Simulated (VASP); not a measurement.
Given:

```
AlTi23O48
1.0
    9.31125     0.00000     0.00000
    0.00000     9.31125     0.00000
    0.00000     0.00000     8.90603
Ti O Al
23 48 1
Direct
  0.00000   0.00000   0.00000
  0.25000   0.25000   0.16667
  0.00000   0.00000   0.33333
  0.25000   0.25000   0.50000
  0.00000   0.00000   0.66667
  0.25000   0.25000   0.83333
  0.00000   0.50000   0.00000
  0.25000   0.75000   0.16667
  0.00000   0.50000   0.33333
  0.25000   0.75000   0.50000
  0.00000   0.50000   0.66667
  0.25000   0.75000   0.83333
  0.50000   0.00000   0.00000
  0.75000   0.25000   0.16667
  0.50000   0.00000   0.33333
  0.75000   0.25000   0.50000
  0.50000   0.00000   0.66667
  0.75000   0.25000   0.83333
  0.50413   0.49611   0.99836
  0.75000   0.75000   0.16667
  0.75000   0.75000   0.50000
  0.49542   0.50343   0.66735
  0.75000   0.75000   0.83333
  0.15250   0.15250   0.00000
  0.40250   0.09750   0.16667
  0.09750   0.40250   0.16667
  0.34750   0.34750   0.00000
  0.15250   0.15250   0.33333
  0.40250   0.09750   0.50000
  0.09750   0.40250   0.50000
  0.35102   0.34503   0.32961
  0.15250   0.15250   0.66667
  0.40250   0.09750   0.83333
  0.09750   0.40250   0.83333
  0.34750   0.34750   0.66667
  0.15250   0.65250   0.00000
  0.39986   0.60139   0.16874
  0.09750   0.90250   0.16667
  0.34750   0.84750   0.00000
  0.15250   0.65250   0.33333
  0.40739   0.60062   0.49979
  0.09750   0.90250   0.50000
  0.34750   0.84750   0.33333
  0.15250   0.65250   0.66667
  0.40250   0.59750   0.83333
  0.09750   0.90250   0.83333
  0.34750   0.84750   0.66667
  0.65250   0.15250   0.00000
  0.90250   0.09750   0.16667
  0.60214   0.40198   0.16545
  0.84750   0.34750   0.00000
  0.65250   0.15250   0.33333
  0.90250   0.09750   0.50000
  0.59748   0.40037   0.50246
  0.84750   0.34750   0.33333
  0.65250   0.15250   0.66667
  0.90250   0.09750   0.83333
  0.59750   0.40250   0.83333
  0.84750   0.34750   0.66667
  0.65250   0.65250   0.00000
  0.90250   0.59750   0.16667
  0.59750   0.90250   0.16667
  0.84750   0.84750   0.00000
  0.65317   0.64973   0.33156
  0.90250   0.59750   0.50000
  0.59750   0.90250   0.50000
  0.84750   0.84750   0.33333
  0.65250   0.65250   0.66667
  0.90250   0.59750   0.83333
  0.59750   0.90250   0.83333
  0.84750   0.84750   0.66667
  0.49958   0.50221   0.33851
```
Cell charge -1.

These are PBE GGA, VASP's PBE PAW potentials (set 64) (plane waves; VASP) values and carry that method's errors. Run with PREC = Normal, LREAL = Auto, ISYM = 0, NELECT = 384.0, EDIFF = 1E-5, 400 eV cut-off, 1×1×1 Γ-centred mesh, Gaussian smearing of 0.050 eV, potentials Ti O Al.

The cell is charged, with a uniform compensating background. The supercell is sampled at Γ alone, which is coarse: total energies, pressure and levels can be off, energies of defects by several tenths of an eV.

**Question.** The ions are relaxed. Give the cell that the relaxation ends in.

**Answer.** 
```
AlTi23O48
1.0
    9.31125     0.00000     0.00000
    0.00000     9.31125     0.00000
    0.00000     0.00000     8.90603
Ti O Al
23 48 1
Cartesian
  0.04303   9.28200   0.09493
  2.37383   2.38120   1.58541
  0.03178   9.30538   3.03444
  2.35069   2.36714   4.52483
  9.28687   0.03287   5.92679
  2.30135   2.31535   7.50546
  9.26963   4.61501   0.06913
  2.42043   6.85631   1.50552
  9.29285   4.64926   3.03770
  2.38153   6.89123   4.48037
  9.26330   4.62517   6.00586
  2.25252   7.00375   7.45121
  4.62421   9.28093   0.07442
  6.97147   2.30837   1.54252
  4.61188   9.28272   3.03925
  6.84603   2.43395   4.48567
  4.61716   9.28823   6.01031
  7.00042   2.24445   7.45528
  4.74376   4.58401   0.01140
  6.95409   6.95645   1.58816
  6.95580   6.97893   4.52042
  4.60511   4.72241   5.97769
  7.00886   7.02024   7.50691
  1.41762   1.41581   8.88283
  3.75376   0.92380   1.46084
  0.92344   3.75307   1.45499
  3.25124   3.24299   8.87364
  1.43520   1.43483   2.93629
  3.74900   0.92403   4.42781
  0.92215   3.75588   4.42516
  3.27529   3.27681   2.95184
  1.42292   1.42841   5.90528
  3.73856   0.91525   7.39751
  0.91264   3.74782   7.39414
  3.24882   3.25450   5.91534
  1.42608   6.07242   8.88470
  3.77491   5.54554   1.50080
  0.92344   8.39880   1.46477
  3.24688   7.89487   8.87543
  1.42463   6.07208   2.94235
  3.76326   5.55847   4.38912
  0.92116   8.40020   4.43124
  3.24920   7.89719   2.93557
  1.42698   6.07126   5.91061
  3.74633   5.57535   7.40891
  0.91387   8.40469   7.38461
  3.25056   7.89707   5.90289
  6.06648   1.42507   8.88237
  8.40028   0.92139   1.44341
  5.56649   3.75576   1.50327
  7.89252   3.25163   8.86641
  6.07917   1.41476   2.94497
  8.41605   0.90803   4.42105
  5.55361   3.76799   4.38363
  7.90626   3.24527   2.93601
  6.06484   1.43139   5.91231
  8.39643   0.92082   7.38480
  5.56416   3.75617   7.38120
  7.89218   3.25462   5.90527
  6.07975   6.07095   8.87216
  8.40198   5.57161   1.45910
  5.57030   8.39947   1.45597
  7.90630   7.90485   8.88504
  6.04826   6.05018   2.95068
  8.40146   5.57439   4.42709
  5.57044   8.40509   4.42672
  7.88967   7.88965   2.93987
  6.06934   6.07455   5.91396
  8.40982   5.58519   7.39651
  5.57820   8.41197   7.39516
  7.89472   7.89916   5.90616
  4.66797   4.65913   2.96178
```
Cell charge -1.

**Question.** How much energy does the relaxation gain?

**Answer.** The energy (σ→0) changes by -7.9 meV/atom, in 60 ionic steps.

The cell is a supercell with a defect, built from TiO2 (rutile): Al_Ti, charge -1. The run is not spin-polarised, so no state with unpaired spins was tried. In the relaxed cell nearly all Ti atoms have moved along +c against the O atoms. This is a polar distortion of the host, towards which PBE is known to be too soft in rutile; real rutile TiO2 is non-polar. Part of the energy gain comes from it, not from the defect alone.
